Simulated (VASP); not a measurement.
# SrHgS3 (Pm-3m) in VASP: further runs

Runs on SrHgS3. Level: PBEsol. Tasks: single point, relaxation of cell and atoms.

All numbers are computed with VASP 6.6.1; they aren't measurements. Logs are shortened: lines on timing, memory, paths and dates and some standing lists are left out, and cuts for length are marked.

### 1 The cell of the first run

Symmetry: Pm-3m, No. 221, cubic system. The conventional cell has a = 4.939 Å, b = 4.939 Å, c = 4.939 Å, α = 90.00°, β = 90.00°, γ = 90.00°. Within 4.6 Å of Sr (site symmetry m-3m) lie 12 S at 3.49 Å and 8 Hg at 4.28 Å. Within 3.3 Å of Hg (site symmetry m-3m) lie 6 S at 2.47 Å. S (site symmetry 4/mmm) has 2 Hg at 2.47 Å within 3.3 Å.

### 2 Single point, PBEsol

The input, INCAR:

```
SYSTEM = SrHgS3
PREC = Accurate
ENCUT = 500
EDIFF = 1E-6
ISMEAR = -1
SIGMA = 0.05
LREAL = .FALSE.
LASPH = .TRUE.
NELM = 120
ALGO = Normal
ISIF = 2
LWAVE = .FALSE.
LCHARG = .TRUE.
GGA = PS
LELF = .TRUE.
LVHAR = .TRUE.
NBANDS = 28
GGA_COMPAT = .FALSE.
```

The input, KPOINTS:

```
regular mesh
0
G
  5 5 5
  0 0 0
```

The input, POSCAR:

```
SrHgS3
1.0
    4.9389679347      0.0000000000      0.0000000000
    0.0000000000      4.9389679347      0.0000000000
    0.0000000000      0.0000000000      4.9389679347
Sr Hg S
1 1 3
Direct
    0.0000000000      0.0000000000      0.0000000000
    0.5000000000      0.5000000000      0.5000000000
    0.5000000000      0.5000000000      0.0000000000
    0.0000000000      0.5000000000      0.5000000000
    0.5000000000      0.0000000000      0.5000000000
```

Potentials or basis: VASP PAW PBE potentials, release 64 (Sr_sv, Hg, S).

Launch:

```bash
$ cat potpaw_PBE.64/Sr_sv/POTCAR potpaw_PBE.64/Hg/POTCAR potpaw_PBE.64/S/POTCAR > POTCAR
$ mpirun -np 1 vasp_std > vasp.out
```

OUTCAR:

```text
SYSTEM = SrHgS3
   PREC = Accurate
   ENCUT = 500
   EDIFF = 1E-6
   ISMEAR = -1
   LREAL = .FALSE.
   LASPH = .TRUE.
   NELM = 120
   ISIF = 2
   GGA = PS

 ion  position               nearest neighbor table
   1  0.000  0.000  0.000-   3 3.49   4 3.49   5 3.49   4 3.49   5 3.49   3 3.49   4 3.49   4 3.49
                             3 3.49   5 3.49   5 3.49   3 3.49   2 4.28   2 4.28   2 4.28   2 4.28
   2  0.500  0.500  0.500-   3 2.47   4 2.47   5 2.47   3 2.47   5 2.47   4 2.47   1 4.28   1 4.28
                             1 4.28   1 4.28   1 4.28   1 4.28   1 4.28   1 4.28
   3  0.500  0.500  0.000-   2 2.47   2 2.47   1 3.49   1 3.49   1 3.49   1 3.49
   4  0.000  0.500  0.500-   2 2.47   2 2.47   1 3.49   1 3.49   1 3.49   1 3.49
   5  0.500  0.000  0.500-   2 2.47   2 2.47   1 3.49   1 3.49   1 3.49   1 3.49

  LATTYP: Found a simple cubic cell.
 ALAT       =     4.9389679347

  Lattice vectors:

 A1 = (   4.9389679347,   0.0000000000,   0.0000000000)
 A2 = (   0.0000000000,   4.9389679347,   0.0000000000)
 A3 = (   0.0000000000,   0.0000000000,   4.9389679347)

Analysis of symmetry for initial positions (statically):
=====================================================================
 Subroutine PRICEL returns:
 Original cell was already a primitive cell.

 Routine SETGRP: Setting up the symmetry group for a
 simple cubic supercell.

 Subroutine GETGRP returns: Found 48 space group operations
 (whereof 48 operations were pure point group operations)
 out of a pool of 48 trial point group operations.

The static configuration has the point symmetry O_h .

Analysis of symmetry for dynamics (positions and initial velocities):
=====================================================================
 Subroutine PRICEL returns:
 Original cell was already a primitive cell.

 Routine SETGRP: Setting up the symmetry group for a
 simple cubic supercell.

 Subroutine GETGRP returns: Found 48 space group operations
 (whereof 48 operations were pure point group operations)
 out of a pool of 48 trial point group operations.

The dynamic configuration has the point symmetry O_h .

 Subroutine INISYM returns: Found 48 space group operations
 (whereof 48 operations are pure point group operations),
 and found     1 'primitive' translations

----------------------------------------------------------------------------------------

                                     Primitive cell

  volume of cell :     120.4782

  direct lattice vectors                    reciprocal lattice vectors
     4.938967935  0.000000000  0.000000000     0.202471450  0.000000000  0.000000000
     0.000000000  4.938967935  0.000000000     0.000000000  0.202471450  0.000000000
     0.000000000  0.000000000  4.938967935     0.000000000  0.000000000  0.202471450

  length of vectors
     4.938967935  4.938967935  4.938967935     0.202471450  0.202471450  0.202471450

  position of ions in fractional coordinates (direct lattice)
     0.000000000  0.000000000  0.000000000
     0.500000000  0.500000000  0.500000000
     0.500000000  0.500000000  0.000000000
     0.000000000  0.500000000  0.500000000
     0.500000000  0.000000000  0.500000000

  ion indices of the primitive-cell ions
   primitive index   ion index
                 1           1
                 2           2
                 3           3
                 4           4
                 5           5

----------------------------------------------------------------------------------------

 KPOINTS: regular mesh

Automatic generation of k-mesh.
 Grid dimensions read from file:
 generate k-points for:    5    5    5

 Generating k-lattice:

  Cartesian coordinates                     Fractional coordinates (reciprocal lattice)
     0.040494290  0.000000000  0.000000000     0.200000000  0.000000000  0.000000000
     0.000000000  0.040494290  0.000000000     0.000000000  0.200000000  0.000000000
     0.000000000  0.000000000  0.040494290     0.000000000  0.000000000  0.200000000

  Length of vectors
     0.040494290  0.040494290  0.040494290

  Shift w.r.t. Gamma in fractional coordinates (k-lattice)
     0.000000000  0.000000000  0.000000000

 Subroutine IBZKPT returns following result:
 ===========================================

 Found     10 irreducible k-points:

 Following reciprocal coordinates:
            Coordinates               Weight
  0.000000  0.000000  0.000000      1.000000
  0.200000  0.000000  0.000000      6.000000
  0.400000  0.000000  0.000000      6.000000
  0.200000  0.200000  0.000000     12.000000
  0.400000  0.200000  0.000000     24.000000
  0.400000  0.400000  0.000000     12.000000
  0.200000  0.200000  0.200000      8.000000
  0.400000  0.200000  0.200000     24.000000
  0.400000  0.400000  0.200000     24.000000
  0.400000  0.400000  0.400000      8.000000
   k-points           NKPTS =     10   k-points in BZ     NKDIM =     10   number of bands    NBANDS=     28
   number of dos      NEDOS =    301   number of ions     NIONS =      5
   total plane-waves  NPLWV =  46656
   dimension x,y,z NGX =    36 NGY =   36 NGZ =   36
   dimension x,y,z NGXF=    72 NGYF=   72 NGZF=   72
   ions per type =               1   1   3
   NGX,Y,Z   is equivalent  to a cutoff of  12.12, 12.12, 12.12 a.u.
   NGXF,Y,Z  is equivalent  to a cutoff of  24.24, 24.24, 24.24 a.u.
 SYSTEM =  SrHgS3
   PREC   = accura    normal or accurate (medium, high low for compatibility)
   ISTART =      0    job   : 0-new  1-cont  2-samecut
   ICHARG =      2    charge: 1-file 2-atom 10-const
   ISPIN  =      1    spin polarized calculation?
   LNONCOLLINEAR =      F non collinear calculations
   LSORBIT =      F    spin-orbit coupling
   LASPH  =      T    aspherical Exc in radial PAW
   ENCUT  =  500.0 eV  36.75 Ry    6.06 a.u.   9.00  9.00  9.00*2*pi/ulx,y,z
   NELM   =    120;   NELMIN=  2; NELMDL= -5     # of ELM steps
   EDIFF  = 0.1E-05   stopping-criterion for ELM
   LREAL  =      F    real-space projection
   EDIFFG = 0.1E-04   stopping-criterion for IOM
   NSW    =      0    number of steps for IOM
   IBRION =     -1    ionic relax: 0-MD 1-quasi-New 2-CG
   NFREE  =      0    steps in history (QN), initial steepest desc. (CG)
   ISIF   =      2    stress and relaxation
   ISYM   =      2    0-nonsym 1-usesym 2-fastsym
   POTIM  = 0.5000    time-step for ionic-motion
   TEBEG  =    0.0;   TEEND  =   0.0 temperature during run
   PSTRESS=    0.0 pullay stress
   NELECT =      40.0000    total number of electrons
   NUPDOWN=      -1.0000    fix difference up-down
   EMIN   =  10.00;   EMAX   =-10.00  energy-range for DOS
   EFERMI =   0.00;   METHOD = LEGACY
   ISMEAR =    -1;   SIGMA  =   0.05  broadening in eV -4-tet -1-fermi 0-gaus
   EFERMI_NEDOS =   21; number of points for ismear=-14 and -15
   IALGO  =     38    algorithm
   IMIX   =      4    mixing-type and parameters
     AMIX     =   0.40;   BMIX     =  1.00
     AMIX_MAG =   1.60;   BMIX_MAG =  1.00
  volume/ion in A,a.u.               =      24.10       162.61
  Fermi-wavevector in a.u.,A,eV,Ry     =   1.133597  2.142187 17.484055  1.285042
  Thomas-Fermi vector in A             =   2.270300
   LORBIT       =      0    0 simple, 1 ext, 2 COOP (PROOUT), +10 PAW based schemes
   GGA     = PS    functional components
   LHFCALC =     F    Hartree Fock is set to
   AEXX    =    0.0000 exact exchange contribution
   IVDW    =     0    specifies the selected vdW correction
   LEPSILON=     F    determine dielectric tensor
   LRPA    =     F    only Hartree local field effects (RPA)
 non-spin polarized calculation
  energy-cutoff  :      500.00
  volume of cell :      120.48
 maximum number of plane-waves:      3071
   NGX = 19   NGY = 19   NGZ = 19

 number of electron      39.9999988 magnetization

 Free energy of the ion-electron system (eV)
  ---------------------------------------------------
  ext. energy  EPLUGINS =         0.00000000
  ---------------------------------------------------
  free energy    TOTEN  =       -17.59845923 eV

  energy without entropy =      -17.53678605  energy(sigma->0) =      -17.56762264

 E-fermi :   2.8656     XC(G=0):  -9.6428

 val. band max:        2.8520172211   @ k =   0.4000   0.2000   0.0000
 cond. band min:       2.8867266454   @ k =   0.4000   0.4000   0.0000
 fundamental gap:      0.0347094243
 Fermi energy:         2.8656385644

 k-point     1 :       0.0000    0.0000    0.0000
  band No.  band energies     occupation
      1     -32.1132      2.00000
      2     -14.0553      2.00000
      3     -14.0553      2.00000
      4     -14.0553      2.00000
      5     -10.3897      2.00000
      6      -9.0819      2.00000
[... 20 lines left out ...]
     27       7.2283      0.00000
     28       7.2283      0.00000

 k-point     2 :       0.2000    0.0000    0.0000
  band No.  band energies     occupation
      1     -32.1130      2.00000
      2     -14.0721      2.00000
      3     -14.0542      2.00000
      4     -14.0542      2.00000
      5     -10.2402      2.00000
      6      -9.0739      2.00000
[... 20 lines left out ...]
     27       7.7063      0.00000
     28       7.7063      0.00000

 k-point     3 :       0.4000    0.0000    0.0000
  band No.  band energies     occupation
      1     -32.1127      2.00000
      2     -14.0987      2.00000
      3     -14.0523      2.00000
      4     -14.0523      2.00000
      5      -9.9679      2.00000
      6      -9.0608      2.00000
[... 20 lines left out ...]
     27       8.7970      0.00000
     28       8.7970      0.00000

 k-point     4 :       0.2000    0.2000    0.0000
  band No.  band energies     occupation
      1     -32.1128      2.00000
      2     -14.0723      2.00000
      3     -14.0663      2.00000
      4     -14.0530      2.00000
      5     -10.0930      2.00000
      6      -9.0440      2.00000
[... 144 lines left out ...]
     27       8.7762      0.00000
     28       9.0857      0.00000

 k-point     9 :       0.4000    0.4000    0.2000
  band No.  band energies     occupation
      1     -32.1120      2.00000
      2     -14.0824      2.00000
      3     -14.0804      2.00000
      4     -14.0590      2.00000
      5      -9.4137      2.00000
      6      -8.8729      2.00000
[... 20 lines left out ...]
     27       8.8085      0.00000
     28       8.9072      0.00000

 k-point    10 :       0.4000    0.4000    0.4000
  band No.  band energies     occupation
      1     -32.1116      2.00000
      2     -14.0767      2.00000
      3     -14.0744      2.00000
      4     -14.0744      2.00000
      5      -9.0256      2.00000
      6      -8.8406      2.00000
[... 20 lines left out ...]
     27       8.5308      0.00000
     28       8.5308      0.00000

------------------------ aborting loop because EDIFF is reached ----------------------------------------

  FORCE on cell =-STRESS in cart. coord.  units (eV):
  Direction    XX          YY          ZZ          XY          YZ          ZX
  --------------------------------------------------------------------------------------
  -------------------------------------------------------------------------------------
  Total        1.1582553      1.1582553      1.1582553      0.0000000      0.0000000      0.0000000
  in kB       15.4030334     15.4030334     15.4030334      0.0000000      0.0000000      0.0000000
  external PRESSURE =      15.4030334 kB  Pullay stress =       0.0000000 kB

 VOLUME and BASIS-vectors are now :
 -----------------------------------------------------------------------------
  energy-cutoff  :      500.00
  volume of cell :      120.48
      direct lattice vectors                 reciprocal lattice vectors
     4.938967935  0.000000000  0.000000000     0.202471450  0.000000000  0.000000000
     0.000000000  4.938967935  0.000000000     0.000000000  0.202471450  0.000000000
     0.000000000  0.000000000  4.938967935     0.000000000  0.000000000  0.202471450

 POSITION                                       TOTAL-FORCE (eV/Angst)
 -----------------------------------------------------------------------------------
      0.00000      0.00000      0.00000         0.000000      0.000000      0.000000
      2.46948      2.46948      2.46948         0.000000      0.000000      0.000000
      2.46948      2.46948      0.00000         0.000000      0.000000      0.000000
      0.00000      2.46948      2.46948         0.000000      0.000000      0.000000
      2.46948      0.00000      2.46948         0.000000      0.000000      0.000000
 -----------------------------------------------------------------------------------
    total drift:                                0.000000      0.000000      0.000000

  FREE ENERGIE OF THE ION-ELECTRON SYSTEM (eV)
  ---------------------------------------------------
  free  energy   TOTEN  =       -17.5984592313 eV

  energy  without entropy=      -17.5367860521  energy(sigma->0) =      -17.56762264
```

It took 30 s on 1 thread of Intel Xeon (Emerald Rapids), shared host; peak memory 0.21 GiB.

What came out:

* Free energy: -17.5985 eV
* Pressure: 1.5 GPa
* Band gap on the k mesh: zero (bands 20 and 21 overlap by 2.08 eV)

Caveat: the PAW data sets were made with another functional, which shifts forces and pressure a little; spin-orbit coupling is left out, which moves the levels of the heavy elements.

### 3 Relaxation of cell and atoms, PBEsol

This run uses another cell than the first one, of 19.85 Å³/atom.

The input, INCAR:

```
PREC     = Accurate       # precision mode
ENCUT    = 500            # plane-wave cutoff, eV
EDIFF    = 1E-7           # SCF threshold, eV
ISMEAR   = -1             # smearing method
SIGMA    = 0.05           # smearing width, eV
LREAL    = False          # projectors in reciprocal space
LASPH    = True           # aspherical terms in the spheres
NELM     = 120            # most SCF steps
ALGO     = Normal         # electronic algorithm
ISIF     = 3              # what is computed and relaxed
LWAVE    = False          # write WAVECAR
LCHARG   = False          # write CHGCAR
GGA      = PS             # functional
IBRION   = 2              # ionic algorithm
NSW      = 60             # ionic steps
EDIFFG   = -0.01          # ionic threshold
GGA_COMPAT= False        
NELMIN   = 4
```

The input, KPOINTS:

```
regular mesh
0
Gamma
  5 5 5
```

POSCAR, as its differences from that of step 2:

```diff
@@ -2,5 +2,5 @@
 1.0
-    4.9389679347      0.0000000000      0.0000000000
-    0.0000000000      4.9389679347      0.0000000000
-    0.0000000000      0.0000000000      4.9389679347
+    4.6300000000      0.0000000000      0.0000000000
+    0.0000000000      4.6300000000      0.0000000000
+    0.0000000000      0.0000000000      4.6300000000
 Sr Hg S
```

Potentials or basis: VASP PAW PBE potentials, release 64 (Sr_sv, Hg, S).

Launch:

```bash
$ cat potpaw_PBE.64/Sr_sv/POTCAR potpaw_PBE.64/Hg/POTCAR potpaw_PBE.64/S/POTCAR > POTCAR
$ mpirun -np 1 vasp_std > vasp.out
```

Wall time 63 s (1 thread of Intel Xeon 8481C, shared host); peak memory 0.22 GiB.

Results (log left out):

| Item | Value |
| --- | --- |
| Free energy | -17.6050 eV |
| Relaxed volume | 24.69 Å³/atom |
| Relaxed cell | a = 4.979 Å, b = 4.979 Å, c = 4.979 Å, α = 90.00°, β = 90.00°, γ = 90.00° |
| Space group after relaxing (to 0.1 Å) | Pm-3m (No. 221) |
| Energy gained by relaxing | 265.7 meV/atom |
| Ionic steps | 3 |
| Pressure after relaxing | 0.0 GPa |
| Band gap on the k mesh | zero (bands 20 and 21 overlap by 1.98 eV) |

The path:
```csv
step,energy change (eV),largest force (eV/Å),pressure (GPa),volume (Å³)
1,0.0000,0.0000,21.60,99.25
2,-0.9024,0.0000,-6.14,142.87
3,-1.3285,0.0000,0.03,123.45
```

Final structure:
```xyz
5
Lattice="4.9792 0.0000 0.0000 0.0000 4.9792 0.0000 0.0000 0.0000 4.9792" Properties=species:S:1:pos:R:3 pbc="T T T"
Sr    0.0000    0.0000    0.0000
Hg    2.4896    2.4896    2.4896
S     2.4896    2.4896    0.0000
S     0.0000    2.4896    2.4896
S     2.4896    0.0000    2.4896
```

Levels at points of the mesh, in eV from the Fermi level:
```tsv
k point	band 17	band 18	band 19	band 20	band 21	band 22	band 23	band 24
(0.00, 0.00, 0.00)	-0.86	-0.86	-0.44	-0.44	-0.44	-0.36	3.04	3.39
```

Caveat: the volume moved by over 15 % at a fixed basis, so the end points are rough; the PAW data sets were made with another functional, which shifts forces and pressure a little; spin-orbit coupling is left out, which moves the levels of the heavy elements.

The gap in the log of VASP goes by the Fermi energy; the results here count the filled bands.